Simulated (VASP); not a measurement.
Method: LDA (Ceperley-Alder, Perdew-Zunger) with spin-orbit coupling, VASP's LDA PAW potentials (set 64) (plane waves; VASP).

The input files of a VASP run:

KPOINTS:
```
Automatic mesh
0
Gamma
3 3 6
0 0 0
```

File POSCAR:
```
As2Ru
6.205950
  0.8758626802   0.0000000000   0.0000000000
  0.0000000000   1.0000000000   0.0000000000
  0.0000000000   0.0000000000   0.4835923589
As Ru
4 2
Cart
  0.2883515116   0.8663500000   0.2417961795
  0.5875111686   0.1336500000   0.2417961795
  0.7262828517   0.6336500000   0.0000000000
  0.1495798285   0.3663500000   0.0000000000
  0.4379313401   0.5000000000   0.2417961795
  0.0000000000   0.0000000000   0.0000000000
```

INCAR:
```
SYSTEM = As2Ru
PREC = Accurate
ENCUT = 300
EDIFF = 1E-6
NELM = 100
ALGO = Normal
LREAL = .FALSE.
LASPH = .TRUE.
ISMEAR = -1
SIGMA = 0.01
LMAXMIX = 4
LWAVE = .FALSE.
LCHARG = .FALSE.
ISIF = 2
LSORBIT = .TRUE.
LNONCOLLINEAR = .TRUE.
MAGMOM = 0.0 0.0 0.0 0.0 0.0 0.0 0.0 0.0 0.0 0.0 0.0 0.0 0.0 0.0 0.0 0.0 0.0 0.0
GGA_COMPAT = .FALSE.
LORBIT = 11
```

POTCAR, in this order: As Ru_pv (LDA.64 set). Program: vasp_ncl.

The resulting files:

**OSZICAR**
```
       N       E                     dE             d eps       ncg     rms          rms(c)
DAV:   1     0.284382032513E+03    0.28438E+03   -0.19183E+04  2248   0.106E+03
DAV:   2    -0.253458877945E+02   -0.30973E+03   -0.29921E+03  2168   0.321E+02
DAV:   3    -0.463421993549E+02   -0.20996E+02   -0.20378E+02  2224   0.718E+01
DAV:   4    -0.469633824222E+02   -0.62118E+00   -0.61708E+00  2096   0.113E+01
DAV:   5    -0.469808836914E+02   -0.17501E-01   -0.17491E-01  2360   0.185E+00    0.183E+01
DAV:   6    -0.462920466918E+02    0.68884E+00   -0.73492E+00  2192   0.195E+01    0.597E+00
DAV:   7    -0.459602475906E+02    0.33180E+00   -0.32668E+00  2160   0.129E+01    0.590E+00
DAV:   8    -0.458040974764E+02    0.15615E+00   -0.53128E-01  2040   0.552E+00    0.803E-01
DAV:   9    -0.458027668196E+02    0.13307E-02   -0.57570E-02  2288   0.122E+00    0.349E-01
DAV:  10    -0.458020663994E+02    0.70042E-03   -0.21463E-03  2000   0.323E-01    0.167E-01
DAV:  11    -0.458019609039E+02    0.10550E-03   -0.13746E-03  2248   0.260E-01    0.597E-02
DAV:  12    -0.458019360397E+02    0.24864E-04   -0.22134E-04  2128   0.105E-01    0.141E-02
DAV:  13    -0.458019353997E+02    0.63998E-06   -0.11124E-05  1896   0.194E-02    0.694E-03
DAV:  14    -0.458019352467E+02    0.15302E-06   -0.18896E-06  1632   0.669E-03
   1 F= -.45801935E+02 E0= -.45801935E+02  d E =-.429824E-14  mag=    -0.0000    -0.0000     0.0000
```

**OUTCAR**
```
------------------------ aborting loop because EDIFF is reached ----------------------------------------
  FORCE on cell =-STRESS in cart. coord.  units (eV):
  Direction    XX          YY          ZZ          XY          YZ          ZX
  --------------------------------------------------------------------------------------
  Total       -3.3267892     -3.8945712     -3.5495209     -0.0000000      0.0000000      0.0000000
  in kB      -52.6496626    -61.6353629    -56.1746082     -0.0000000      0.0000000      0.0000000
  external PRESSURE =     -56.8198779 kB  Pullay stress =       0.0000000 kB
  volume of cell :      101.24
      direct lattice vectors                 reciprocal lattice vectors
     5.435560000  0.000000000  0.000000000     0.183973684  0.000000000  0.000000000
     0.000000000  6.205950000  0.000000000     0.000000000  0.161135684  0.000000000
     0.000000000  0.000000000  3.001150000     0.000000000  0.000000000  0.333205605
 POSITION                                       TOTAL-FORCE (eV/Angst)
 -----------------------------------------------------------------------------------
      1.78950      5.37652      1.50057        -0.120991     -0.148538      0.000000
      3.64606      0.82943      1.50057         0.120991      0.148538      0.000000
      4.50728      3.93240      0.00000        -0.120991      0.148538      0.000000
      0.92828      2.27355      0.00000         0.120991     -0.148538      0.000000
      2.71778      3.10297      1.50057         0.000000      0.000000      0.000000
      0.00000      0.00000      0.00000         0.000000      0.000000      0.000000
 -----------------------------------------------------------------------------------
    total drift:                               -0.000000     -0.000000     -0.000000
  FREE ENERGIE OF THE ION-ELECTRON SYSTEM (eV)
  ---------------------------------------------------
  free  energy   TOTEN  =       -45.8019352467 eV

  energy  without entropy=      -45.8019352467  energy(sigma->0) =      -45.80193525

 total charge

# of ion       s       p       d       tot
------------------------------------------
    1        1.244   1.458   0.082   2.784
    2        1.244   1.458   0.082   2.784
    3        1.244   1.458   0.082   2.784
    4        1.244   1.458   0.082   2.784
    5        0.333   6.301   6.125  12.759
    6        0.333   6.301   6.125  12.759
--------------------------------------------------
tot          5.644  18.433  12.579  36.656

 magnetization (x)

# of ion       s       p       d       tot
------------------------------------------
    1        0.000   0.000   0.000   0.000
    2        0.000   0.000   0.000   0.000
    3        0.000   0.000   0.000   0.000
    4        0.000   0.000   0.000   0.000
    5        0.000   0.000   0.000   0.000
    6        0.000   0.000   0.000   0.000
--------------------------------------------------
tot          0.000   0.000   0.000   0.000

 magnetization (y)

# of ion       s       p       d       tot
------------------------------------------
    1        0.000   0.000   0.000   0.000
    2        0.000   0.000   0.000   0.000
    3        0.000   0.000   0.000   0.000
    4        0.000   0.000   0.000   0.000
    5        0.000   0.000   0.000   0.000
    6        0.000   0.000   0.000   0.000
--------------------------------------------------
tot          0.000   0.000   0.000   0.000

 magnetization (z)

# of ion       s       p       d       tot
------------------------------------------
    1       -0.000  -0.000   0.000  -0.000
    2       -0.000  -0.000   0.000  -0.000
    3        0.000   0.000  -0.000   0.000
    4        0.000   0.000  -0.000   0.000
    5       -0.000   0.000  -0.000  -0.000
    6        0.000  -0.000   0.000   0.000
--------------------------------------------------
tot          0.000   0.000   0.000   0.000

 Ion:    1  E_soc:     -0.0274325

 Ion:    2  E_soc:     -0.0274325

 Ion:    3  E_soc:     -0.0274325

 Ion:    4  E_soc:     -0.0274325

 Ion:    5  E_soc:     -0.2705230

 Ion:    6  E_soc:     -0.2705230
```
(Selected blocks of OUTCAR.)

At this cut-off the stress carries a Pulay error, which pulls relaxed volumes low.

The structure comes from a computed database's As2Ru entry (Pnnm). The cell was not relaxed at this level. The run is one of a series of settings (GGA_COMPAT = .FALSE., LNONCOLLINEAR = .TRUE., LSORBIT = .TRUE., MAGMOM = 0.0 0.0 0.0 0.0 0.0 0.0 0.0 0.0 0.0 0.0 0.0 0.0 0.0 0.0 0.0 0.0 0.0 0.0, program vasp_ncl against the base run), some of them coarse on purpose.
